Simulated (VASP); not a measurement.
# CrAuS2 (P1) in VASP: single point with r2SCAN

Aim: the single point of CrAuS2 with r2SCAN.

Everything below comes from runs of VASP 6.6.1. Logs are shortened: lines on timing, memory, paths and dates and some standing lists are left out, and cuts for length are marked.

### Step 1. Starting point

The typed cell holds 4 atoms: a = 3.507 Å, b = 3.518 Å, c = 7.447 Å, α = 75.99°, β = 90.66°, γ = 59.25°.

The cell was built by a generator and needn't be a form met in nature.

### Step 2. Single point, r2SCAN

POSCAR

```
CrAuS2
1.0
    1.7303910000      3.0498370000     -0.0284620000
   -1.7421580000      3.0566310000      0.0134770000
   -1.8243980000      1.0033630000      7.1503700000
Au Cr S
1 1 2
Direct
    0.9027590000      0.3005040000      0.4890910000
    0.4020250000      0.3934030000      0.0125800000
    0.9326430000      0.0573580000      0.8386410000
    0.5827260000      0.6215260000      0.1801070000
```

INCAR.step1

```
SYSTEM = CrAuS2
ALGO = Normal
EDIFF = 1E-4
ENCUT = 520
GGA = PE
ISMEAR = -1
LASPH = .True.
LCHARG = .False.
LREAL = .False.
LWAVE = .True.
NBANDS = 26
NELM = 100
PREC = Accurate
SIGMA = 0.1
```

INCAR.step2

```
SYSTEM = CrAuS2
ALGO = Normal
EDIFF = 1E-6
ENCUT = 520
ISIF = 2
ISMEAR = -1
ISTART = 1
LASPH = .True.
LCHARG = .False.
LMIXTAU = .True.
LREAL = .False.
LWAVE = .False.
METAGGA = R2SCAN
NBANDS = 26
NELM = 100
PREC = Accurate
SIGMA = 0.1
```

KPOINTS

```
Automatic mesh
0
Gamma
  6 6 3
  0.5 0 0.5
```

Potentials or basis: VASP PAW PBE potentials, release 64 (Au, Cr_pv, S).

The run is started by

```sh
$ cat potpaw_PBE.64/Au/POTCAR potpaw_PBE.64/Cr_pv/POTCAR potpaw_PBE.64/S/POTCAR > POTCAR
$ cp INCAR.step1 INCAR
$ mpirun -np 1 vasp_std > vasp.out
$ cp INCAR.step2 INCAR
$ mpirun -np 1 vasp_std > vasp.out
```

OUTCAR:

```text
SYSTEM = CrAuS2
   EDIFF = 1E-6
   ENCUT = 520
   ISIF = 2
   ISMEAR = -1
   ISTART = 1
   LASPH = .True.
   LREAL = .False.
   METAGGA = R2SCAN
   NELM = 100
   PREC = Accurate

 ion  position               nearest neighbor table
   1  0.903  0.301  0.489-   4 2.28   3 2.52
   2  0.402  0.393  0.013-   4 1.89   3 2.10   3 2.26   4 2.43   3 2.91   4 2.94
   3  0.933  0.057  0.839-   2 2.10   2 2.26   1 2.52   2 2.91
   4  0.583  0.622  0.180-   2 1.89   1 2.28   2 2.43   2 2.94

  LATTYP: Found a triclinic cell.
 ALAT       =     3.4728088913
 B/A-ratio  =     1.0130932640
 C/A-ratio  =     2.3807884553
 COS(alpha) =     0.0011838526
 COS(beta)  =     0.4399133407
 COS(gamma) =     0.4968821531

  Lattice vectors:

 A1 = (   3.4725490000,  -0.0067940000,  -0.0419390000)
 A2 = (   1.7421580000,  -3.0566310000,  -0.0134770000)
 A3 = (   3.5547890000,   2.0464740000,  -7.1788320000)

Analysis of symmetry for initial positions (statically):
=====================================================================
 Subroutine PRICEL returns:
 Original cell was already a primitive cell.

 Routine SETGRP: Setting up the symmetry group for a
 triclinic supercell.

 Subroutine GETGRP returns: Found  1 space group operations
 (whereof  1 operations were pure point group operations)
 out of a pool of  2 trial point group operations.

The static configuration has the point symmetry C_1 .

Analysis of symmetry for dynamics (positions and initial velocities):
=====================================================================
 Subroutine PRICEL returns:
 Original cell was already a primitive cell.

 Routine SETGRP: Setting up the symmetry group for a
 triclinic supercell.

 Subroutine GETGRP returns: Found  1 space group operations
 (whereof  1 operations were pure point group operations)
 out of a pool of  2 trial point group operations.

The dynamic configuration has the point symmetry C_1 .

 Subroutine INISYM returns: Found  1 space group operations
 (whereof  1 operations are pure point group operations),
 and found     1 'primitive' translations

----------------------------------------------------------------------------------------

                                     Primitive cell

  volume of cell :      75.6042

  direct lattice vectors                    reciprocal lattice vectors
     1.730391000  3.049837000 -0.028462000     0.288906205  0.164441766  0.050638655
    -1.742158000  3.056631000  0.013477000    -0.288820236  0.162967284 -0.096559815
    -1.824398000  1.003363000  7.150370000     0.001694357  0.000347399  0.140236465

  length of vectors
     3.506646379  3.518279295  7.447345602     0.336262045  0.345397253  0.140247131

  position of ions in fractional coordinates (direct lattice)
     0.902759000  0.300504000  0.489091000
     0.402025000  0.393403000  0.012580000
     0.932643000  0.057358000  0.838641000
     0.582726000  0.621526000  0.180107000

  ion indices of the primitive-cell ions
   primitive index   ion index
                 1           1
                 2           2
                 3           3
                 4           4

----------------------------------------------------------------------------------------

 KPOINTS: Automatic mesh

Automatic generation of k-mesh.
 Grid dimensions read from file:
 generate k-points for:    6    6    3

 Generating k-lattice:

  Cartesian coordinates                     Fractional coordinates (reciprocal lattice)
     0.048151034  0.027406961  0.008439776     0.166666667  0.000000000  0.000000000
    -0.048136706  0.027161214 -0.016093302     0.000000000  0.166666667  0.000000000
     0.000564786  0.000115800  0.046745488    -0.000000000  0.000000000  0.333333333

  Length of vectors
     0.056043674  0.057566209  0.046749044

  Shift w.r.t. Gamma in fractional coordinates (k-lattice)
     0.500000000  0.000000000  0.500000000

 Subroutine IBZKPT returns following result:
 ===========================================

 Found     54 irreducible k-points:

 Following reciprocal coordinates:
            Coordinates               Weight
  0.083333  0.000000  0.166667      2.000000
  0.250000 -0.000000  0.166667      2.000000
  0.416667  0.000000  0.166667      2.000000
 -0.416667 -0.000000  0.166667      2.000000
 -0.250000 -0.000000  0.166667      2.000000
 -0.083333 -0.000000  0.166667      2.000000
[... 16 lines left out ...]
 -0.250000  0.500000  0.166667      2.000000
 -0.083333  0.500000  0.166667      2.000000
 [... further k-points ...]
   k-points           NKPTS =     54   k-points in BZ     NKDIM =     54   number of bands    NBANDS=     26
   number of dos      NEDOS =    301   number of ions     NIONS =      4
   total plane-waves  NPLWV =  43904
   dimension x,y,z NGX =    28 NGY =   28 NGZ =   56
   dimension x,y,z NGXF=    56 NGYF=   56 NGZF=  112
   ions per type =               1   1   2
   NGX,Y,Z   is equivalent  to a cutoff of  13.27, 13.23, 12.50 a.u.
   NGXF,Y,Z  is equivalent  to a cutoff of  26.55, 26.46, 25.00 a.u.
 SYSTEM =  CrAuS2
   PREC   = accura    normal or accurate (medium, high low for compatibility)
   ISTART =      1    job   : 0-new  1-cont  2-samecut
   ICHARG =      0    charge: 1-file 2-atom 10-const
   ISPIN  =      1    spin polarized calculation?
   LNONCOLLINEAR =      F non collinear calculations
   LSORBIT =      F    spin-orbit coupling
   LASPH  =      T    aspherical Exc in radial PAW
   ENCUT  =  520.0 eV  38.22 Ry    6.18 a.u.   6.52  6.54 13.85*2*pi/ulx,y,z
   NELM   =    100;   NELMIN=  2; NELMDL=  0     # of ELM steps
   EDIFF  = 0.1E-05   stopping-criterion for ELM
   LREAL  =      F    real-space projection
   EDIFFG = 0.1E-04   stopping-criterion for IOM
   NSW    =      0    number of steps for IOM
   IBRION =     -1    ionic relax: 0-MD 1-quasi-New 2-CG
   NFREE  =      0    steps in history (QN), initial steepest desc. (CG)
   ISIF   =      2    stress and relaxation
   ISYM   =      2    0-nonsym 1-usesym 2-fastsym
   POTIM  = 0.5000    time-step for ionic-motion
   TEBEG  =    0.0;   TEEND  =   0.0 temperature during run
   PSTRESS=    0.0 pullay stress
   NELECT =      35.0000    total number of electrons
   NUPDOWN=      -1.0000    fix difference up-down
   EMIN   =  10.00;   EMAX   =-10.00  energy-range for DOS
   EFERMI =   0.00;   METHOD = LEGACY
   ISMEAR =    -1;   SIGMA  =   0.10  broadening in eV -4-tet -1-fermi 0-gaus
   EFERMI_NEDOS =   21; number of points for ismear=-14 and -15
   IALGO  =     38    algorithm
   IMIX   =      4    mixing-type and parameters
     AMIX     =   0.40;   BMIX     =  1.00
     AMIX_MAG =   1.60;   BMIX_MAG =  1.00
  volume/ion in A,a.u.               =      18.90       127.55
  Fermi-wavevector in a.u.,A,eV,Ry     =   1.266433  2.393211 21.821739  1.603853
  Thomas-Fermi vector in A             =   2.399634
   LORBIT       =      0    0 simple, 1 ext, 2 COOP (PROOUT), +10 PAW based schemes
   METAGGA = R2SCAN    functional components
   LHFCALC =     F    Hartree Fock is set to
   AEXX    =    0.0000 exact exchange contribution
   IVDW    =     0    specifies the selected vdW correction
   LEPSILON=     F    determine dielectric tensor
   LRPA    =     F    only Hartree local field effects (RPA)
 non-spin polarized calculation
  energy-cutoff  :      520.00
  volume of cell :       75.60
 maximum number of plane-waves:      2058
 NGX is ok and might be reduce to    28
   NGX = 13   NGY = 13   NGZ = 27

 number of electron      35.0000006 magnetization

 Free energy of the ion-electron system (eV)
  ---------------------------------------------------
  ext. energy  EPLUGINS =         0.00000000
  ---------------------------------------------------
  free energy    TOTEN  =       -80.95009168 eV

  energy without entropy =      -80.83465525  energy(sigma->0) =      -80.89237347

 E-fermi :   6.0825     XC(G=0): -11.1249

 val. band max:        6.0615902673   @ k =  -0.0833   0.3333   0.5000
 cond. band min:       6.1061539474   @ k =  -0.2500   0.3333   0.1667
 fundamental gap:      0.0445636801
 Fermi energy:         6.0825400186

 k-point     1 :       0.0833    0.0000    0.1667
  band No.  band energies     occupation
      1     -39.0696      2.00000
      2     -38.7874      2.00000
      3     -38.5491      2.00000
      4      -9.6643      2.00000
      5      -8.0376      2.00000
      6      -1.5023      2.00000
[... 18 lines left out ...]
     25      13.3105      0.00000
     26      14.5947      0.00000

 k-point     2 :       0.2500   -0.0000    0.1667
  band No.  band energies     occupation
      1     -39.0744      2.00000
      2     -38.7977      2.00000
      3     -38.5501      2.00000
      4      -9.1436      2.00000
      5      -7.9180      2.00000
      6      -1.0230      2.00000
[... 18 lines left out ...]
     25      13.3926      0.00000
     26      14.2572      0.00000

 k-point     3 :       0.4167    0.0000    0.1667
  band No.  band energies     occupation
      1     -39.0793      2.00000
      2     -38.8079      2.00000
      3     -38.5508      2.00000
      4      -8.5050      2.00000
      5      -7.7889      2.00000
      6      -1.1358      2.00000
[... 18 lines left out ...]
     25      11.7706      0.00000
     26      13.6173      0.00000

 k-point     4 :      -0.4167   -0.0000    0.1667
  band No.  band energies     occupation
      1     -39.0793      2.00000
      2     -38.8079      2.00000
      3     -38.5508      2.00000
      4      -8.5937      2.00000
      5      -7.6599      2.00000
      6      -1.3190      2.00000
[... 18 lines left out ...]
     25      11.6460      0.00000
     26      13.5477      0.00000
[... 496 lines left out ...]
      1     -39.0930      2.00000
      2     -38.7918      2.00000
      3     -38.5546      2.00000
      4      -8.4700      2.00000
      5      -7.7602      2.00000
      6      -0.9292      2.00000
[... 18 lines left out ...]
     25      12.5983      0.00000
     26      13.1205      0.00000

 k-point    23 :      -0.2500    0.5000    0.1667
  band No.  band energies     occupation
      1     -39.0868      2.00000
      2     -38.7999      2.00000
      3     -38.5564      2.00000
      4      -8.4603      2.00000
      5      -7.7500      2.00000
      6      -0.4503      2.00000
[... 18 lines left out ...]
     25      12.8270      0.00000
     26      13.6921      0.00000

 k-point    24 :      -0.0833    0.5000    0.1667
  band No.  band energies     occupation
      1     -39.0807      2.00000
      2     -38.8083      2.00000
      3     -38.5578      2.00000
      4      -8.4454      2.00000
      5      -7.7085      2.00000
      6      -0.7596      2.00000
[... 18 lines left out ...]
     25      12.0430      0.00000
     26      13.7919      0.00000

 [... further k-points ...]

------------------------ aborting loop because EDIFF is reached ----------------------------------------

  FORCE on cell =-STRESS in cart. coord.  units (eV):
  Direction    XX          YY          ZZ          XY          YZ          ZX
  --------------------------------------------------------------------------------------
  -------------------------------------------------------------------------------------
  Total       -0.3352338      4.8160970      4.6872667     -1.5683359      4.7655804      1.4732081
  in kB       -7.1041567    102.0610258     99.3308999    -33.2356209    100.9904964     31.2197065
  external PRESSURE =      64.7625897 kB  Pullay stress =       0.0000000 kB

 VOLUME and BASIS-vectors are now :
 -----------------------------------------------------------------------------
  energy-cutoff  :      520.00
  volume of cell :       75.60
      direct lattice vectors                 reciprocal lattice vectors
     1.730391000  3.049837000 -0.028462000     0.288906205  0.164441766  0.050638655
    -1.742158000  3.056631000  0.013477000    -0.288820236  0.162967284 -0.096559815
    -1.824398000  1.003363000  7.150370000     0.001694357  0.000347399  0.140236465

 POSITION                                       TOTAL-FORCE (eV/Angst)
 -----------------------------------------------------------------------------------
      0.14630      4.16253      3.47554        -0.402866     -0.396603      1.155254
     -0.01266      2.44122      0.08381         2.333092     -5.516216     -2.502127
     -0.01610      3.86119      5.97082        -1.313968      1.033483     -1.798148
     -0.40304      3.85771      1.27962        -0.616258      4.879337      3.145021
 -----------------------------------------------------------------------------------
    total drift:                                0.001036     -0.004426      0.001569

  FREE ENERGIE OF THE ION-ELECTRON SYSTEM (eV)
  ---------------------------------------------------
  free  energy   TOTEN  =       -80.9500916849 eV

  energy  without entropy=      -80.8346552547  energy(sigma->0) =      -80.89237347
```

Run time: 6.1 min. Hardware: 1 thread of Intel Xeon Platinum 8259CL at 2.50GHz (Skylake/Cascade Lake), shared host; peak memory 0.28 GiB.

What came out:

* Free energy: -80.9501 eV
* Pressure: 6.5 GPa
* Largest force: 6.491 eV/Å
* Band gap on the k mesh: none (metal or under the smearing width)

Forces on the atoms (eV/Å):
```
Au  -0.403 -0.397  1.155
Cr   2.333 -5.516 -2.502
S   -1.314  1.033 -1.798
S   -0.616  4.879  3.145
```

Stress tensor (GPa, compression positive):
```
-0.71 -3.32  3.12
-3.32 10.21 10.10
 3.12 10.10  9.93
```

Levels at points of the mesh, in eV from the Fermi level:
| k point | band 14 | band 15 | band 16 | band 17 | band 18 | band 19 | band 20 | band 21 | band 22 | band 23 |
| --- | --- | --- | --- | --- | --- | --- | --- | --- | --- | --- |
| (0.08, 0.00, 0.17) | -2.95 | -2.83 | -1.97 | -0.72 | 0.32 | 0.82 | 1.56 | 2.69 | 3.60 | 3.89 |

Caveat: the k mesh is coarse (spacing up to 0.36 Å⁻¹), so the values aren't converged; the PAW data sets were made with another functional, which shifts forces and pressure a little; the run has no spin polarisation. Spin-orbit coupling is left out, which matters for the levels of Au.
